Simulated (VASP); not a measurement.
Method: PBE GGA, VASP's PBE PAW potentials (set 64) (plane waves; VASP 6.6.1).

VASP input:

### INCAR
```
EDIFF = 1E-5   # SCF stop (eV)
LMAXMIX = 4   # l cut-off of mixed one-centre charges
ISYM = 0
PREC = Normal
LREAL = Auto
ENCUT = 400   # plane-wave cut-off (eV)
ISPIN = 2   # spin-polarised
GGA = PE   # PBE
LCHARG = .False.
MAGMOM = 64*0.0156
IBRION = 2   # conjugate gradients
NSW = 60   # most ionic steps
LASPH = .True.   # aspherical one-centre terms
ISIF = 2   # forces and stress, cell fixed
NELECT = 259.0
ALGO = Fast   # Davidson, then RMM-DIIS
ISMEAR = 0   # Gaussian
NELMIN = 4
NUPDOWN = 1
LORBIT = 10
NELM = 100   # most electronic steps
LWAVE = .False.
SIGMA = 0.05
EDIFFG = -0.03   # ionic stop
SYSTEM = Ga32As31Se
```

File KPOINTS:
```
Regular mesh
0
gamma
1 1 1
```

POSCAR:
```
Ga32As31Se
1
   11.5222104212    -0.0000000000    -0.0000000000
   -0.0000000000    11.5222104212     0.0000000000
    0.0000000000     0.0000000000    11.5222104212
Ga As Se
32 31 1
Direct
  0.5000000000   0.0000000000   0.0000000000
  0.7500000000   0.2500000000   0.0000000000
  0.7500000000   0.0000000000   0.2500000000
  0.0000000000   0.0000000000   0.0000000000
  0.2500000000   0.2500000000   0.0000000000
  0.5000000000   0.5000000000   0.0000000000
  0.7500000000   0.7500000000   0.0000000000
  0.2500000000   0.0000000000   0.2500000000
  0.4978500000   0.2461890000   0.2537800000
  0.7490360000   0.4989270000   0.2513410000
  0.5000000000   0.0000000000   0.5000000000
  0.7523860000   0.2483360000   0.5042320000
  0.7500000000   0.0000000000   0.7500000000
  0.0000000000   0.5000000000   0.0000000000
  0.2500000000   0.7500000000   0.0000000000
  0.0000000000   0.2500000000   0.2500000000
  0.2500000000   0.5000000000   0.2500000000
  0.5000000000   0.7500000000   0.2500000000
  0.0000000000   0.0000000000   0.5000000000
  0.2500000000   0.2500000000   0.5000000000
  0.4995300000   0.4975620000   0.5034130000
  0.7500000000   0.7500000000   0.5000000000
  0.2500000000   0.0000000000   0.7500000000
  0.5000000000   0.2500000000   0.7500000000
  0.7500000000   0.5000000000   0.7500000000
  0.0000000000   0.7500000000   0.2500000000
  0.0000000000   0.5000000000   0.5000000000
  0.2500000000   0.7500000000   0.5000000000
  0.0000000000   0.2500000000   0.7500000000
  0.2500000000   0.5000000000   0.7500000000
  0.5000000000   0.7500000000   0.7500000000
  0.0000000000   0.7500000000   0.7500000000
  0.6250000000   0.1250000000   0.1250000000
  0.8750000000   0.3750000000   0.1250000000
  0.8750000000   0.1250000000   0.3750000000
  0.1250000000   0.1250000000   0.1250000000
  0.3750000000   0.3750000000   0.1250000000
  0.6250000000   0.6250000000   0.1250000000
  0.8750000000   0.8750000000   0.1250000000
  0.3750000000   0.1250000000   0.3750000000
  0.8750000000   0.6250000000   0.3750000000
  0.6250000000   0.1250000000   0.6250000000
  0.8750000000   0.3750000000   0.6250000000
  0.8750000000   0.1250000000   0.8750000000
  0.1250000000   0.6250000000   0.1250000000
  0.3750000000   0.8750000000   0.1250000000
  0.1250000000   0.3750000000   0.3750000000
  0.3750000000   0.6250000000   0.3750000000
  0.6250000000   0.8750000000   0.3750000000
  0.1250000000   0.1250000000   0.6250000000
  0.3750000000   0.3750000000   0.6250000000
  0.6250000000   0.6250000000   0.6250000000
  0.8750000000   0.8750000000   0.6250000000
  0.3750000000   0.1250000000   0.8750000000
  0.6250000000   0.3750000000   0.8750000000
  0.8750000000   0.6250000000   0.8750000000
  0.1250000000   0.8750000000   0.3750000000
  0.1250000000   0.6250000000   0.6250000000
  0.3750000000   0.8750000000   0.6250000000
  0.1250000000   0.3750000000   0.8750000000
  0.3750000000   0.6250000000   0.8750000000
  0.6250000000   0.8750000000   0.8750000000
  0.1250000000   0.8750000000   0.8750000000
  0.6254130000   0.3791350000   0.3785160000
```

POTCAR, in this order: Ga As Se (PBE.64 set). Program: vasp_gam.

The resulting files:

### OSZICAR
```
       N       E                     dE             d eps       ncg     rms          rms(c)
DAV:   1     0.158291655069E+04    0.15829E+04   -0.93862E+04   648   0.113E+03
DAV:   2    -0.602038742698E+02   -0.16431E+04   -0.15588E+04   830   0.203E+02
DAV:   3    -0.253101334651E+03   -0.19290E+03   -0.18821E+03   776   0.730E+01
DAV:   4    -0.259488028828E+03   -0.63867E+01   -0.63228E+01   744   0.137E+01
DAV:   5    -0.259633062843E+03   -0.14503E+00   -0.14442E+00   768   0.204E+00    0.214E+01
RMM:   6    -0.253761384351E+03    0.58717E+01   -0.84520E+00   648   0.399E+00    0.126E+01
RMM:   7    -0.252985349789E+03    0.77603E+00   -0.12436E+01   648   0.470E+00    0.311E+00
RMM:   8    -0.252828779172E+03    0.15657E+00   -0.97814E-01   648   0.204E+00    0.171E+00
RMM:   9    -0.252852623789E+03   -0.23845E-01   -0.39948E-01   648   0.994E-01    0.608E-01
RMM:  10    -0.252835023199E+03    0.17601E-01   -0.90875E-02   660   0.471E-01    0.241E-01
RMM:  11    -0.252838208799E+03   -0.31856E-02   -0.15359E-02   686   0.196E-01    0.183E-01
RMM:  12    -0.252838236778E+03   -0.27980E-04   -0.54196E-03   648   0.124E-01    0.480E-02
RMM:  13    -0.252838347373E+03   -0.11059E-03   -0.10331E-03   697   0.471E-02    0.410E-02
RMM:  14    -0.252838316550E+03    0.30823E-04   -0.22087E-04   654   0.244E-02    0.113E-02
RMM:  15    -0.252838333077E+03   -0.16527E-04   -0.75347E-05   581   0.120E-02    0.996E-03
RMM:  16    -0.252838331415E+03    0.16615E-05   -0.81850E-06   391   0.484E-03
   1 F= -.25283833E+03 E0= -.25283162E+03  d E =-.252838E+03  mag=     1.0000
       N       E                     dE             d eps       ncg     rms          rms(c)
DAV:   1    -0.252961073920E+03   -0.12274E+00   -0.23242E+00   720   0.260E+00    0.699E-01
RMM:   2    -0.252973465669E+03   -0.12392E-01   -0.20079E-01   651   0.698E-01    0.287E-01
RMM:   3    -0.252975381847E+03   -0.19162E-02   -0.27058E-02   674   0.274E-01    0.257E-01
RMM:   4    -0.252975384480E+03   -0.26337E-05   -0.39888E-03   674   0.105E-01    0.991E-02
RMM:   5    -0.252975480064E+03   -0.95584E-04   -0.96511E-04   681   0.501E-02    0.328E-02
RMM:   6    -0.252975492109E+03   -0.12045E-04   -0.23497E-04   626   0.221E-02    0.188E-02
RMM:   7    -0.252975494521E+03   -0.24118E-05   -0.66521E-05   532   0.123E-02
   2 F= -.25297549E+03 E0= -.25296929E+03  d E =-.137163E+00  mag=     1.0000
       N       E                     dE             d eps       ncg     rms          rms(c)
DAV:   1    -0.252992992285E+03   -0.17500E-01   -0.88239E-01   688   0.160E+00    0.423E-01
RMM:   2    -0.252997496795E+03   -0.45045E-02   -0.74423E-02   652   0.430E-01    0.167E-01
RMM:   3    -0.252998207899E+03   -0.71110E-03   -0.10157E-02   675   0.169E-01    0.147E-01
RMM:   4    -0.252998223893E+03   -0.15994E-04   -0.15687E-03   678   0.648E-02    0.585E-02
RMM:   5    -0.252998257953E+03   -0.34061E-04   -0.34549E-04   656   0.304E-02    0.200E-02
RMM:   6    -0.252998263636E+03   -0.56828E-05   -0.83009E-05   520   0.134E-02
   3 F= -.25299826E+03 E0= -.25299222E+03  d E =-.159932E+00  mag=     1.0000
       N       E                     dE             d eps       ncg     rms          rms(c)
DAV:   1    -0.253014951869E+03   -0.16694E-01   -0.54735E-01   688   0.135E+00    0.283E-01
RMM:   2    -0.253017871107E+03   -0.29192E-02   -0.39885E-02   648   0.349E-01    0.976E-02
RMM:   3    -0.253018411966E+03   -0.54086E-03   -0.61987E-03   672   0.140E-01    0.747E-02
RMM:   4    -0.253018391221E+03    0.20745E-04   -0.83172E-04   657   0.543E-02    0.296E-02
RMM:   5    -0.253018411711E+03   -0.20490E-04   -0.22883E-04   663   0.266E-02    0.127E-02
RMM:   6    -0.253018412695E+03   -0.98325E-06   -0.48666E-05   480   0.115E-02
   4 F= -.25301841E+03 E0= -.25301274E+03  d E =-.201491E-01  mag=     1.0000
       N       E                     dE             d eps       ncg     rms          rms(c)
DAV:   1    -0.253020772731E+03   -0.23610E-02   -0.34688E-01   688   0.107E+00    0.226E-01
RMM:   2    -0.253022673944E+03   -0.19012E-02   -0.25712E-02   648   0.280E-01    0.780E-02
RMM:   3    -0.253023017645E+03   -0.34370E-03   -0.39507E-03   669   0.112E-01    0.588E-02
RMM:   4    -0.253023007422E+03    0.10223E-04   -0.54772E-04   656   0.439E-02    0.235E-02
RMM:   5    -0.253023021017E+03   -0.13595E-04   -0.15031E-04   649   0.214E-02    0.102E-02
RMM:   6    -0.253023022112E+03   -0.10955E-05   -0.31584E-05   445   0.922E-03
   5 F= -.25302302E+03 E0= -.25301757E+03  d E =-.247585E-01  mag=     1.0000
       N       E                     dE             d eps       ncg     rms          rms(c)
DAV:   1    -0.253023037218E+03   -0.16201E-04   -0.18862E-03   760   0.795E-02    0.155E-02
RMM:   2    -0.253023044970E+03   -0.77519E-05   -0.12143E-04   633   0.192E-02    0.537E-03
RMM:   3    -0.253023046406E+03   -0.14357E-05   -0.17813E-05   390   0.760E-03    0.388E-03
RMM:   4    -0.253023046357E+03    0.49060E-07   -0.21571E-06   257   0.285E-03
   6 F= -.25302305E+03 E0= -.25301758E+03  d E =-.247827E-01  mag=     1.0000
       N       E                     dE             d eps       ncg     rms          rms(c)
DAV:   1    -0.253025983897E+03   -0.29375E-02   -0.98995E-02   688   0.575E-01    0.124E-01
RMM:   2    -0.253026499637E+03   -0.51574E-03   -0.69832E-03   648   0.148E-01    0.414E-02
RMM:   3    -0.253026597096E+03   -0.97459E-04   -0.11167E-03   693   0.602E-02    0.316E-02
RMM:   4    -0.253026593725E+03    0.33714E-05   -0.12694E-04   648   0.223E-02    0.142E-02
RMM:   5    -0.253026596302E+03   -0.25778E-05   -0.37283E-05   466   0.113E-02
   7 F= -.25302660E+03 E0= -.25302102E+03  d E =-.354995E-02  mag=     1.0000
       N       E                     dE             d eps       ncg     rms          rms(c)
DAV:   1    -0.253027090522E+03   -0.49680E-03   -0.77323E-02   720   0.509E-01    0.110E-01
RMM:   2    -0.253027500686E+03   -0.41016E-03   -0.55830E-03   648   0.132E-01    0.378E-02
RMM:   3    -0.253027583577E+03   -0.82891E-04   -0.91744E-04   694   0.543E-02    0.292E-02
RMM:   4    -0.253027581985E+03    0.15922E-05   -0.10423E-04   631   0.201E-02    0.130E-02
RMM:   5    -0.253027584388E+03   -0.24033E-05   -0.30663E-05   440   0.103E-02
   8 F= -.25302758E+03 E0= -.25302192E+03  d E =-.453803E-02  mag=     1.0000
       N       E                     dE             d eps       ncg     rms          rms(c)
DAV:   1    -0.253028728233E+03   -0.11462E-02   -0.72640E-02   680   0.479E-01    0.103E-01
RMM:   2    -0.253029093278E+03   -0.36504E-03   -0.46665E-03   648   0.118E-01    0.301E-02
RMM:   3    -0.253029160027E+03   -0.66749E-04   -0.71774E-04   688   0.481E-02    0.262E-02
RMM:   4    -0.253029157701E+03    0.23259E-05   -0.78788E-05   590   0.173E-02
   9 F= -.25302916E+03 E0= -.25302337E+03  d E =-.157331E-02  mag=     1.0000
```

### OUTCAR
```
------------------------ aborting loop because EDIFF is reached ----------------------------------------
  FORCE on cell =-STRESS in cart. coord.  units (eV):
  Direction    XX          YY          ZZ          XY          YZ          ZX
  --------------------------------------------------------------------------------------
  Total       35.1613889     35.1828484     35.1134891      0.1934068      0.0008314     -0.0735435
  in kB       36.8272422     36.8497184     36.7770730      0.2025699      0.0008708     -0.0770278
  external PRESSURE =      36.8180112 kB  Pullay stress =       0.0000000 kB
  volume of cell :     1529.70
      direct lattice vectors                 reciprocal lattice vectors
    11.522210421  0.000000000  0.000000000     0.086788903  0.000000000  0.000000000
     0.000000000 11.522210421  0.000000000     0.000000000  0.086788903  0.000000000
     0.000000000  0.000000000 11.522210421     0.000000000  0.000000000  0.086788903
  FREE ENERGIE OF THE ION-ELECTRON SYSTEM (eV)
  ---------------------------------------------------
  free  energy   TOTEN  =      -253.0291577006 eV

  energy  without entropy=     -253.0175874687  energy(sigma->0) =     -253.02337258

 total charge

# of ion       s       p       d       tot
------------------------------------------
    1        1.092   1.136   0.126   2.355
    2        1.091   1.138   0.126   2.355
    3        1.091   1.138   0.126   2.355
    4        1.090   1.135   0.126   2.351
    5        1.092   1.136   0.126   2.355
    6        1.091   1.138   0.126   2.356
    7        1.092   1.136   0.126   2.354
    8        1.092   1.135   0.126   2.353
    9        1.102   1.088   0.125   2.315
   10        1.102   1.087   0.125   2.314
   11        1.091   1.137   0.126   2.354
   12        1.102   1.088   0.125   2.315
   13        1.093   1.136   0.126   2.355
   14        1.092   1.136   0.126   2.355
   15        1.090   1.135   0.125   2.350
   16        1.091   1.138   0.126   2.355
   17        1.091   1.138   0.126   2.355
   18        1.091   1.138   0.126   2.355
   19        1.092   1.136   0.126   2.355
   20        1.091   1.137   0.126   2.353
   21        1.102   1.087   0.125   2.314
   22        1.091   1.138   0.126   2.355
   23        1.090   1.135   0.126   2.351
   24        1.091   1.137   0.126   2.354
   25        1.091   1.136   0.126   2.354
   26        1.092   1.136   0.126   2.354
   27        1.091   1.137   0.126   2.354
   28        1.092   1.137   0.126   2.355
   29        1.092   1.135   0.126   2.354
   30        1.093   1.136   0.126   2.354
   31        1.092   1.136   0.126   2.354
   32        1.090   1.135   0.126   2.351
   33        1.218   1.589   0.025   2.832
   34        1.218   1.589   0.025   2.832
   35        1.218   1.589   0.025   2.831
   36        1.217   1.590   0.024   2.832
   37        1.218   1.590   0.025   2.833
   38        1.218   1.589   0.025   2.832
   39        1.217   1.591   0.024   2.832
   40        1.218   1.588   0.025   2.831
   41        1.218   1.589   0.025   2.831
   42        1.218   1.589   0.025   2.831
   43        1.218   1.588   0.025   2.831
   44        1.217   1.591   0.024   2.832
   45        1.217   1.590   0.024   2.832
   46        1.217   1.590   0.024   2.832
   47        1.227   1.589   0.024   2.841
   48        1.218   1.589   0.025   2.832
   49        1.227   1.590   0.024   2.841
   50        1.217   1.590   0.024   2.832
   51        1.218   1.588   0.025   2.831
   52        1.218   1.588   0.025   2.831
   53        1.217   1.591   0.024   2.832
   54        1.217   1.590   0.024   2.832
   55        1.227   1.589   0.024   2.841
   56        1.217   1.590   0.024   2.832
   57        1.234   1.579   0.024   2.837
   58        1.217   1.591   0.024   2.832
   59        1.217   1.591   0.024   2.832
   60        1.234   1.579   0.024   2.837
   61        1.217   1.591   0.024   2.832
   62        1.234   1.579   0.024   2.837
   63        1.227   1.585   0.024   2.836
   64        1.480   2.362   0.021   3.863
--------------------------------------------------
tot         74.279  87.779   4.806 166.864

 magnetization (x)

# of ion       s       p       d       tot
------------------------------------------
    1        0.006   0.003   0.001   0.010
    2        0.012   0.002   0.000   0.014
    3        0.013   0.002   0.000   0.015
    4        0.009   0.002   0.000   0.011
    5        0.006   0.003   0.001   0.010
    6        0.012   0.002   0.000   0.014
    7        0.006   0.003   0.001   0.010
    8        0.007   0.003   0.001   0.010
    9        0.008   0.013   0.000   0.022
   10        0.008   0.013   0.000   0.022
   11        0.012   0.002   0.000   0.014
   12        0.008   0.013   0.000   0.021
   13        0.007   0.003   0.001   0.010
   14        0.006   0.003   0.001   0.010
   15        0.009   0.002   0.000   0.011
   16        0.013   0.002   0.000   0.015
   17        0.013   0.002   0.000   0.015
...
```
(Selected blocks of OUTCAR.)

File CONTCAR:
```
Ga32As31Se
   1.00000000000000
    11.5222104212000005    0.0000000000000000    0.0000000000000000
     0.0000000000000000   11.5222104212000005    0.0000000000000000
     0.0000000000000000    0.0000000000000000   11.5222104212000005
  Ga              As              Se
    32    31     1
Direct
     0.4996264967497886    0.9996965246926953    0.0000786788955260
     0.7496911843436500    0.2500941646471757    0.9993349924917911
     0.7498000750494869    0.9990045954597427    0.2501996777227649
     0.0000769248914788    0.9998527567331638    0.9999520527922756
     0.2499364306704629    0.2497119922524491    0.0001426964042103
     0.5000351000861674    0.4995608431364273    0.9994506708137804
     0.7503990209526006    0.7502517746808798    0.9999358187860173
     0.2494291292548464    0.9993749944820611    0.2495052445609574
     0.4950859084297345    0.2448610060615754    0.2458672499373596
     0.7547838128481139    0.5047537346476662    0.2453342618376485
     0.5001983091260001    0.9987107865401871    0.5001867007224943
     0.7553533004074974    0.2447658793627717    0.5056382297790654
     0.7504900014092869    0.9993559831379265    0.7507328038769946
     0.0002606152607167    0.5004134720953143    0.9999664581820787
     0.2498677240632861    0.7500535692903925    0.9999485777335948
     0.0009544450869837    0.2501251546771943    0.2503001051962401
     0.2492462607941484    0.4997400835622882    0.2501879176118242
     0.5001264338080531    0.7507436766059953    0.2504327309092415
     0.0003368105370997    0.9994641623817997    0.5004730417948160
     0.2487086274760021    0.2500312325493569    0.5000574129877577
     0.4946820099894521    0.5049413749397625    0.5058726595806844
     0.7498699525111131    0.7510086298813605    0.4998548180927278
     0.2498997000270741    0.9998109910238544    0.7502107334355813
     0.5001877403691968    0.2498885183596901    0.7514104405640231
     0.7498626379858931    0.4998981063805779    0.7513176482281180
     0.0003434029749458    0.7502648397732143    0.2496519997012798
     0.0011397531675144    0.4999265159734965    0.4998721064307714
     0.2497324184739819    0.7502342748828533    0.5003913955050014
     0.0005537629636732    0.2495333597720757    0.7509247464295846
     0.2493080378384451    0.5005508641967445    0.7508412948341162
     0.4995440576204810    0.7504272107998523    0.7508548892009901
     0.0001281563040385    0.7501236857491201    0.7501700721751487
     0.6255265198046108    0.1247119526254831    0.1249324794050291
     0.8753274897579003    0.3742661030213506    0.1247222216499681
     0.8754462465443594    0.1245154172896361    0.3744467107827103
     0.1250917079958019    0.1250114904906826    0.1249981984122283
     0.3748528113626645    0.3753926820190417    0.1250554953942318
     0.6242864628128724    0.6252892735146225    0.1247307646621301
     0.8750432586930992    0.8748604885196362    0.1250498676007409
     0.3743520419426543    0.1242540806944546    0.3760110381790945
     0.8753882546935492    0.6253818227413062    0.3756817024117625
     0.6243775521946395    0.1243609137444391    0.6257264063458795
     0.8756561087684065    0.3757107056371757    0.6257349756749209
     0.8749374767353421    0.1249529144316995    0.8750791367777736
     0.1249165669257821    0.6249515401936749    0.1250861415945558
     0.3750449949507169    0.8749880693607563    0.1250794899029631
     0.1250039503577866    0.3750424651841355    0.3749584222643417
     0.3746136865777468    0.6252626455627729    0.3745669615110135
     0.6250152124453086    0.8749168339307444    0.3750117034515431
     0.1247107149739430    0.1247989718002112    0.6252286164780303
     0.3742534094496912    0.3741055488974207    0.6259493534438427
     0.6256781995354475    0.6255848817319795    0.6257360043420728
     0.8750119545038869    0.8750993602828748    0.6250717626287813
     0.3748893786793659    0.1248532946981103    0.8754195380212841
     0.6249689211457731    0.3749740868278355    0.8752856445758648
     0.8751173966491874    0.6250872100487795    0.8753431780479759
     0.1249735744423699    0.8748970374113770    0.3751521361710024
     0.1251792397620772    0.6250998221337212    0.6250773857646030
     0.3748798732480776    0.8746875260275757    0.6252125836925148
     0.1250460254767686    0.3749773820281899    0.8754383567314253
     0.3750081777797653    0.6249188240160012    0.8751075780323155
     0.6249819072109665    0.8750155292523485    0.8753522042774735
     0.1249958835656983    0.8750035311788473    0.8750439405400490
     0.6249817595425277    0.3750018359734547    0.3758938740174096
```

The cell is charged, with a uniform compensating background. The supercell is sampled at Γ alone, which is coarse: total energies, pressure and levels can be off, energies of defects by several tenths of an eV.

The cell is a supercell with a defect, built from GaAs (zinc blende): Se_As, charge -2. Se on an As site is a shallow donor, so this is no bound charge state of the defect: its donor electron and the two added ones fill conduction-band states of the host, and the moment is spread over the whole cell.
